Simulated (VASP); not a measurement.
# A VASP study of EuAl2Ga2 (PBEsol + U): structure first, properties next, part 2 of 10

Wanted: the relaxed cell of EuAl2Ga2 and its properties. The start is a computed cell from the Materials Project.

VASP 6.6.1, plane waves and PAW; the level of theory is named at each step.

So far, moment of the cell, from the last line of the log (μB): step 2 (magnetic order: ferromagnetic) 7.04.

## 3. Magnetic order: antiferromagnetic, q = (0, 0, 1/2)

This step: PBEsol, DFT+U (Eu f 5 eV), spin-polarised from an antiferromagnetic start; plane waves and PAW (Eu, Al, Ga_d) (VASP 6.6.1).

System of this step: EuAl2Ga2. It takes space group I4/mmm (No. 139, tetragonal). Conventional cell: a = 4.272 Å, b = 4.272 Å, c = 10.961 Å, α = 90.00°, β = 90.00°, γ = 90.00°. Nearest to Eu lie 8 Ga at 3.27 Å and 8 Al at 3.47 Å. Nearest to Al lie 4 Ga at 2.60 Å and 4 Al at 3.02 Å and 4 Eu at 3.47 Å. Ga has 1 Ga at 2.50 Å and 4 Al at 2.60 Å and 4 Eu at 3.27 Å nearest. Farther neighbours are not listed.

Next, a pattern with opposite moments, which needs a doubled cell; q is given in the reciprocal vectors of the primitive cell.

INCAR reads:

```
SYSTEM = EuAl2Ga2
PREC = Accurate
ENCUT = 450
EDIFF = 1E-06
NELM = 150
ISMEAR = 1
SIGMA = 0.2
LREAL = .FALSE.
ALGO = Normal
GGA = PS
NBANDS = 65
ISPIN = 2
MAGMOM = 7 -7 0 0 0 0 0 0 0 0
LDAU = .TRUE.
LDAUTYPE = 2
LDAUL = 3 -1 -1
LDAUU = 5 0 0
LDAUJ = 0 0 0
LDAUPRINT = 1
LASPH = .TRUE.
LMAXMIX = 6
AMIX = 0.2
BMIX = 1E-04
AMIX_MAG = 0.8
BMIX_MAG = 1E-04
LORBIT = 11
LWAVE = .FALSE.
LCHARG = .FALSE.
KPAR = 8
ISIF = 2
```

POSCAR reads:

```
EuAl2Ga2
1.0
    0.0000000000     -4.2723041484      0.0000000000
   -4.2723041484      0.0000000000      0.0000000000
    4.2723041484     -4.2723041484    -10.9612110356
Eu Al Ga
2 4 4
Direct
    0.0000000000      0.0000000000      0.0000000000
    0.0000000000      0.0000000000      0.5000000000
    0.7500000000      0.7500000000      0.2500000000
    0.7500000000      0.7500000000      0.7500000000
    0.2500000000      0.2500000000      0.2500000000
    0.2500000000      0.2500000000      0.7500000000
    0.6141216800      0.3858783200      0.3858783200
    0.6141216800      0.3858783200      0.8858783200
    0.3858783200      0.6141216800      0.1141216800
    0.3858783200      0.6141216800      0.6141216800
```

KPOINTS reads:

```
Automatic mesh
0
Gamma
6 6 6
0 0 0
```

The projector-augmented-wave data sets are Eu, Al and Ga_d (PBE family, release 64).

Started as:

```sh
> mpirun -np 8 vasp_std
```

The program printed:

```text
[banner, memory and clock lines left out]
running    8 mpi-ranks, on    1 nodes
 distrk:  each k-point on    1 cores,    8 groups
 distr:  one band on    1 cores,    1 groups

 POSCAR found type information on POSCAR EuAlGa
 POSCAR found :  3 types and      10 ions
 [... a notice as in an earlier step ...]

 [... a notice as in an earlier step ...]

 LDA part: xc-table for (Slater+PW92), standard interpolation
 POSCAR, INCAR and KPOINTS ok, starting setup
 FFT: planning ... GRIDC
 FFT: planning ... GRID_SOFT
 FFT: planning ... GRID
 WAVECAR not read
 entering main loop
       N       E                     dE             d eps       ncg     rms          rms(c)
DAV:   1     0.830778366852E+03    0.83078E+03   -0.34756E+04 14929   0.457E+03
DAV:   2     0.195014618112E+03   -0.63576E+03   -0.56075E+03 14944   0.792E+02
DAV:   3    -0.110499015561E+02   -0.20606E+03   -0.19822E+03 13626   0.254E+02
DAV:   4    -0.398943494873E+02   -0.28844E+02   -0.28384E+02 16024   0.965E+01
DAV:   5    -0.447645773328E+02   -0.48702E+01   -0.48461E+01 20447   0.371E+01    0.858E+01
DAV:   6    -0.558901266014E+02   -0.11126E+02   -0.85795E+00 19918   0.250E+01    0.344E+01
DAV:   7    -0.562088150759E+02   -0.31869E+00   -0.44624E+00 20260   0.260E+01    0.356E+01
DAV:   8    -0.562312328051E+02   -0.22418E-01   -0.67300E-01 20696   0.594E+00    0.187E+01
DAV:   9    -0.562372436471E+02   -0.60108E-02   -0.24136E-01 18040   0.451E+00    0.158E+01
DAV:  10    -0.562075874428E+02    0.29656E-01   -0.83753E-02 20080   0.368E+00    0.109E+01
DAV:  11    -0.561973844951E+02    0.10203E-01   -0.62545E-02 17256   0.201E+00    0.338E+00
DAV:  12    -0.562012029646E+02   -0.38185E-02   -0.26252E-02 20144   0.965E-01    0.389E+00
DAV:  13    -0.561999920702E+02    0.12109E-02   -0.83128E-03 18040   0.748E-01    0.206E+00
DAV:  14    -0.561993693721E+02    0.62270E-03   -0.47833E-03 19984   0.589E-01    0.392E-01
DAV:  15    -0.561994303337E+02   -0.60962E-04   -0.17695E-03 18960   0.256E-01    0.497E-01
DAV:  16    -0.561995062770E+02   -0.75943E-04   -0.74113E-04 19592   0.168E-01    0.196E-01
DAV:  17    -0.561995333846E+02   -0.27108E-04   -0.29322E-04 18448   0.102E-01    0.861E-02
DAV:  18    -0.561995492934E+02   -0.15909E-04   -0.15537E-04 19624   0.818E-02    0.472E-02
DAV:  19    -0.561995556207E+02   -0.63273E-05   -0.64383E-05 18736   0.458E-02    0.388E-02
DAV:  20    -0.561995585377E+02   -0.29170E-05   -0.30338E-05 17456   0.364E-02    0.245E-02
DAV:  21    -0.561995596296E+02   -0.10919E-05   -0.11081E-05 12424   0.238E-02    0.132E-02
DAV:  22    -0.561995601178E+02   -0.48823E-06   -0.48238E-06  9376   0.219E-02
   1 F= -.56199560E+02 E0= -.56198543E+02  d E =-.305234E-02  mag=    -0.0000
```

Run time: 3.3 min. Hardware: 8 MPI ranks of Intel Xeon Platinum 8488C (Sapphire Rapids), shared host; peak memory 6.2 GiB.

OUTCAR, selected parts (step 3):

```text
  LATTYP: Found a simple tetragonal cell.
 ALAT       =     4.2723041484
 C/A-ratio  =     2.5656438902

The static configuration has the point symmetry D_4h.

 Found     40 irreducible k-points:

   k-points           NKPTS =     40   k-points in BZ     NKDIM =     40   number of bands    NBANDS=     65

   dimension x,y,z NGX =    30 NGY =   30 NGZ =   90
   dimension x,y,z NGXF=    60 NGYF=   60 NGZF=  180

   ENCUT  =  450.0 eV  33.07 Ry    5.75 a.u.   7.39  7.39 21.65*2*pi/ulx,y,z

   NELECT =      98.0000    total number of electrons

atom =   1  type =  1  l = 3

 onsite density matrix

spin component  1

  0.9661 -0.0000  0.0001  0.0000 -0.0000  0.0000  0.0000
 -0.0000  0.9549 -0.0000 -0.0000 -0.0000 -0.0000  0.0000
  0.0001 -0.0000  0.9682 -0.0000 -0.0000  0.0000 -0.0000
  0.0000 -0.0000 -0.0000  0.9685  0.0000  0.0000 -0.0000
 -0.0000 -0.0000 -0.0000  0.0000  0.9682  0.0000 -0.0001
  0.0000 -0.0000  0.0000  0.0000  0.0000  0.9694  0.0000
  0.0000  0.0000 -0.0000 -0.0000 -0.0001  0.0000  0.9661

spin component  2

  0.0009  0.0000 -0.0003 -0.0000  0.0000 -0.0000  0.0000
  0.0000  0.0019  0.0000 -0.0000  0.0000  0.0000 -0.0000
 -0.0003  0.0000  0.0008  0.0000 -0.0000 -0.0000  0.0000
 -0.0000 -0.0000  0.0000  0.0009 -0.0000 -0.0000  0.0000
  0.0000  0.0000 -0.0000 -0.0000  0.0008 -0.0000  0.0003
 -0.0000  0.0000 -0.0000 -0.0000 -0.0000  0.0013  0.0000
  0.0000 -0.0000  0.0000  0.0000  0.0003  0.0000  0.0009

 occupancies and eigenvectors

  o =  0.0006  v =  0.0000  0.0000  0.0000  0.0000  0.0000  0.0000  0.0000  0.6644 -0.0000  0.7474 -0.0000  0.0003  0.0000 -0.0003      0.0000  0.0000  0.0000  0.0000  0.0000  0.0000  0.0000  0.0000  0.0000  0.0000  0.0000  0.0000  0.0000  0.0000
  o =  0.0006  v =  0.0000  0.0000  0.0000  0.0000  0.0000  0.0000  0.0000 -0.0003 -0.0000 -0.0003 -0.0000  0.7474  0.0000 -0.6644      0.0000  0.0000  0.0000  0.0000  0.0000  0.0000  0.0000  0.0000  0.0000  0.0000  0.0000  0.0000  0.0000  0.0000
  o =  0.0009  v =  0.0000  0.0000  0.0000  0.0000  0.0000  0.0000  0.0000 -0.0000  0.0000  0.0000 -1.0000 -0.0000 -0.0000 -0.0000      0.0000  0.0000  0.0000  0.0000  0.0000  0.0000  0.0000  0.0000  0.0000  0.0000  0.0000  0.0000  0.0000  0.0000
  o =  0.0012  v =  0.0000  0.0000  0.0000  0.0000  0.0000  0.0000  0.0000  0.7474  0.0000 -0.6644 -0.0000 -0.0001  0.0000 -0.0001      0.0000  0.0000  0.0000  0.0000  0.0000  0.0000  0.0000  0.0000  0.0000  0.0000  0.0000  0.0000  0.0000  0.0000
  o =  0.0012  v =  0.0000  0.0000  0.0000  0.0000  0.0000  0.0000  0.0000  0.0001  0.0000 -0.0001 -0.0000  0.6644 -0.0000  0.7474      0.0000  0.0000  0.0000  0.0000  0.0000  0.0000  0.0000  0.0000  0.0000  0.0000  0.0000  0.0000  0.0000  0.0000
  o =  0.0013  v =  0.0000  0.0000  0.0000  0.0000  0.0000  0.0000  0.0000 -0.0000  0.0000  0.0000 -0.0000  0.0000  1.0000  0.0000      0.0000  0.0000  0.0000  0.0000  0.0000  0.0000  0.0000  0.0000  0.0000  0.0000  0.0000  0.0000  0.0000  0.0000
  o =  0.0019  v =  0.0000  0.0000  0.0000  0.0000  0.0000  0.0000  0.0000  0.0000 -1.0000 -0.0000 -0.0000  0.0000  0.0000  0.0000      0.0000  0.0000  0.0000  0.0000  0.0000  0.0000  0.0000  0.0000  0.0000  0.0000  0.0000  0.0000  0.0000  0.0000
  o =  0.9549  v =  0.0000 -1.0000 -0.0000  0.0000  0.0000 -0.0000  0.0000  0.0000  0.0000  0.0000  0.0000  0.0000  0.0000  0.0000      0.0000  0.0000  0.0000  0.0000  0.0000  0.0000  0.0000  0.0000  0.0000  0.0000  0.0000  0.0000  0.0000  0.0000
  o =  0.9661  v =  0.9977  0.0000 -0.0680 -0.0000 -0.0000 -0.0000 -0.0000  0.0000  0.0000  0.0000  0.0000  0.0000  0.0000  0.0000      0.0000  0.0000  0.0000  0.0000  0.0000  0.0000  0.0000  0.0000  0.0000  0.0000  0.0000  0.0000  0.0000  0.0000
  o =  0.9661  v = -0.0000 -0.0000  0.0000 -0.0000 -0.0680  0.0000 -0.9977  0.0000  0.0000  0.0000  0.0000  0.0000  0.0000  0.0000      0.0000  0.0000  0.0000  0.0000  0.0000  0.0000  0.0000  0.0000  0.0000  0.0000  0.0000  0.0000  0.0000  0.0000
  o =  0.9682  v = -0.0000 -0.0000 -0.0002 -0.0000 -0.9977  0.0000  0.0680  0.0000  0.0000  0.0000  0.0000  0.0000  0.0000  0.0000      0.0000  0.0000  0.0000  0.0000  0.0000  0.0000  0.0000  0.0000  0.0000  0.0000  0.0000  0.0000  0.0000  0.0000
  o =  0.9682  v =  0.0680 -0.0000  0.9977  0.0000 -0.0002 -0.0000  0.0000  0.0000  0.0000  0.0000  0.0000  0.0000  0.0000  0.0000      0.0000  0.0000  0.0000  0.0000  0.0000  0.0000  0.0000  0.0000  0.0000  0.0000  0.0000  0.0000  0.0000  0.0000
  o =  0.9685  v =  0.0000 -0.0000  0.0000 -1.0000  0.0000  0.0000  0.0000  0.0000  0.0000  0.0000  0.0000  0.0000  0.0000  0.0000      0.0000  0.0000  0.0000  0.0000  0.0000  0.0000  0.0000  0.0000  0.0000  0.0000  0.0000  0.0000  0.0000  0.0000
  o =  0.9694  v = -0.0000  0.0000 -0.0000 -0.0000 -0.0000 -1.0000 -0.0000  0.0000  0.0000  0.0000  0.0000  0.0000  0.0000  0.0000      0.0000  0.0000  0.0000  0.0000  0.0000  0.0000  0.0000  0.0000  0.0000  0.0000  0.0000  0.0000  0.0000  0.0000

atom =   2  type =  1  l = 3

 onsite density matrix

spin component  1

  0.0009 -0.0000 -0.0003 -0.0000 -0.0000 -0.0000 -0.0000
 -0.0000  0.0019  0.0000 -0.0000 -0.0000  0.0000 -0.0000
 -0.0003  0.0000  0.0008  0.0000  0.0000 -0.0000  0.0000
 -0.0000 -0.0000  0.0000  0.0009  0.0000 -0.0000  0.0000
 -0.0000 -0.0000  0.0000  0.0000  0.0008 -0.0000  0.0003
 -0.0000  0.0000 -0.0000 -0.0000 -0.0000  0.0013 -0.0000
[...]
o =  0.9682  v =  0.0000  0.0000  0.0000  0.0000  0.0000  0.0000  0.0000 -0.0680 -0.0000 -0.9977 -0.0000 -0.0000 -0.0000 -0.0000      0.0000  0.0000  0.0000  0.0000  0.0000  0.0000  0.0000  0.0000  0.0000  0.0000  0.0000  0.0000  0.0000  0.0000
  o =  0.9682  v =  0.0000  0.0000  0.0000  0.0000  0.0000  0.0000  0.0000  0.0000 -0.0000 -0.0000  0.0000  0.9977  0.0000 -0.0680      0.0000  0.0000  0.0000  0.0000  0.0000  0.0000  0.0000  0.0000  0.0000  0.0000  0.0000  0.0000  0.0000  0.0000
  o =  0.9685  v =  0.0000  0.0000  0.0000  0.0000  0.0000  0.0000  0.0000  0.0000  0.0000  0.0000 -1.0000  0.0000  0.0000  0.0000      0.0000  0.0000  0.0000  0.0000  0.0000  0.0000  0.0000  0.0000  0.0000  0.0000  0.0000  0.0000  0.0000  0.0000
  o =  0.9694  v =  0.0000  0.0000  0.0000  0.0000  0.0000  0.0000  0.0000  0.0000 -0.0000 -0.0000  0.0000 -0.0000  1.0000  0.0000      0.0000  0.0000  0.0000  0.0000  0.0000  0.0000  0.0000  0.0000  0.0000  0.0000  0.0000  0.0000  0.0000  0.0000

 E-fermi :   5.6728

 spin component 1
 k-point     1 :       0.0000    0.0000    0.0000
  band No.  band energies     occupation
    ...
     45       4.5680      1.00000
     46       4.6928      1.00000
     47       5.1407      1.00055
     48       5.1901      1.00169
     49       5.4490      1.03347
     50       6.1521     -0.00182
     51       6.1521     -0.00182
     52       6.3098     -0.00003
     53       6.4233     -0.00000
     54       6.4233     -0.00000
    ...

 k-point     2 :       0.1667    0.0000    0.0000
  band No.  band energies     occupation
    ...
     44       4.5592      1.00000
     45       4.5698      1.00000
     46       4.5728      1.00000
     47       4.8872      1.00000
     48       5.3786      1.02893
     49       5.6957      0.40384
     50       5.7217      0.29984
     51       6.5274     -0.00000
     52       6.6426     -0.00000
     53       6.8252     -0.00000
    ...

 k-point     3 :       0.3333    0.0000   -0.0000
  band No.  band energies     occupation
    ...
     45       4.5266      1.00000
     46       4.5990      1.00000
     47       5.0601      1.00007
     48       5.2882      1.01018
     49       5.4497      1.03334
     50       5.8412     -0.00007
     51       6.0708     -0.00825
     52       6.6316     -0.00000
     53       7.4930     -0.00000
     54       7.5133     -0.00000
    ...

 k-point     4 :       0.5000    0.0000    0.0000
  band No.  band energies     occupation
    ...
     47       5.0822      1.00012
     48       5.3677      1.02650
     49       5.4370      1.03511
     50       5.5626      0.89685
     51       5.5954      0.80171
     52       6.9261     -0.00000
     53       6.9435     -0.00000
     54       7.1077     -0.00000
     55       7.1592     -0.00000
     56       7.2302     -0.00000
    ...

  Total       -0.5758743     -0.5758743     -0.8136026      0.0000000     -0.0000000      0.0000000
  in kB       -4.6116403     -4.6116403     -6.5153844      0.0000000     -0.0000000      0.0000000
  external PRESSURE =      -5.2462217 kB  Pullay stress =       0.0000000 kB

  energy-cutoff  :      450.00
  volume of cell :      200.07
      direct lattice vectors                 reciprocal lattice vectors
     0.000000000 -4.272304148  0.000000000     0.000000000 -0.234065733  0.091230795
    -4.272304148  0.000000000  0.000000000    -0.234065733  0.000000000 -0.091230795
     4.272304148 -4.272304148-10.961211036     0.000000000  0.000000000 -0.091230795

 POSITION                                       TOTAL-FORCE (eV/Angst)
 -----------------------------------------------------------------------------------
      0.00000      0.00000      0.00000        -0.000000     -0.000000      0.000000
      2.13615     -2.13615     -5.48061        -0.000000     -0.000000     -0.000000
     -2.13615     -4.27230     -2.74030        -0.000000     -0.000000      0.000000
      0.00000     -6.40846     -8.22091        -0.000000     -0.000000      0.000000
      0.00000     -2.13615     -2.74030         0.000000      0.000000     -0.000000
      2.13615     -4.27230     -8.22091         0.000000      0.000000      0.000000
      0.00000     -4.27230     -4.22969        -0.000000     -0.000000     -0.016428
      2.13615     -6.40846     -9.71030        -0.000000     -0.000000     -0.016428
     -2.13615     -2.13615     -1.25091        -0.000000     -0.000000      0.016428
      0.00000     -4.27230     -6.73152        -0.000000     -0.000000      0.016428
 -----------------------------------------------------------------------------------
    total drift:                               -0.000000     -0.000000     -0.000000

  FREE ENERGIE OF THE ION-ELECTRON SYSTEM (eV)
  ---------------------------------------------------
  free  energy   TOTEN  =       -56.1995601178 eV

  energy  without entropy=      -56.1965077814  energy(sigma->0) =      -56.19854267

 total charge
# of ion       s       p       d       f       tot
--------------------------------------------------
    1        2.029   5.722   0.338   6.761  14.850
    2        2.029   5.722   0.338   6.761  14.850
    3        0.414   0.361   0.000   0.000   0.775
    4        0.414   0.361   0.000   0.000   0.775
    5        0.414   0.361   0.000   0.000   0.775
    6        0.414   0.361   0.000   0.000   0.775
    7        0.921   0.905   9.946   0.000  11.773
    8        0.921   0.905   9.946   0.000  11.773
    9        0.921   0.905   9.946   0.000  11.773
   10        0.921   0.905   9.946   0.000  11.773
--------------------------------------------------
tot          9.401  16.511  40.460  13.522  79.894

 magnetization (x)
# of ion       s       p       d       f       tot
--------------------------------------------------
    1       -0.010  -0.100   0.073   6.746   6.711
    2        0.010   0.100  -0.073  -6.746  -6.711
    3        0.000   0.000   0.000   0.000   0.000
    4        0.000   0.000   0.000   0.000   0.000
    5        0.000   0.000   0.000   0.000   0.000
    6        0.000   0.000   0.000   0.000   0.000
    7        0.009  -0.000  -0.001   0.000   0.007
    8       -0.009   0.000   0.001   0.000  -0.007
    9       -0.009   0.000   0.001   0.000  -0.007
   10        0.009  -0.000  -0.001   0.000   0.007
--------------------------------------------------
tot          0.000   0.000   0.000   0.000   0.000

[... 1 part as in an earlier step ...]

[... 6 further parts left out ...]
```

Numbers from this step:

| Item | Value |
| --- | --- |
| SCF cycles | 22 |
| electrons | 98 |
| bands | 65 |
| irreducible k-points | 40 |
| free energy (TOTEN) | -56.1996 eV |
| energy at zero smearing | -56.1985 eV |
| Fermi energy | 5.673 eV |
| pressure | -0.5246 GPa |

Spin moment in the PAW sphere by atom:

```tsv
atom	spin moment in the PAW sphere (μB)
Eu1	6.71
Eu2	-6.71
Al3	0.00
Al4	0.00
Al5	0.00
Al6	0.00
Ga7	0.01
Ga8	-0.01
Ga9	-0.01
Ga10	0.01
```

The energy lies +1.2 meV an atom from the first pattern. The run ends antiferromagnetic with a largest moment of 6.71 μB, and the mesh shows no gap.

(Continued in part 3 of 10.)

[Lines on the potential files, build, host, timing and source positions are cut from VASP's logs without a mark.]

[Logs are printed without paths, hosts, clocks, repeated set-up lines and the standing remarks that a program may print on its own settings, such as how far it seeks lower states.]

[Hosts, paths, dates, database ids (printed as entryN), source tags and the programs' standing remarks are cut or masked in the printed files.]

[A measured line is paired with the nearest computed mode of its activity, which favours agreement.]

[In band tables of VASP the shares of atoms and orbitals are scaled to a sum of 1 inside the atoms' spheres.]
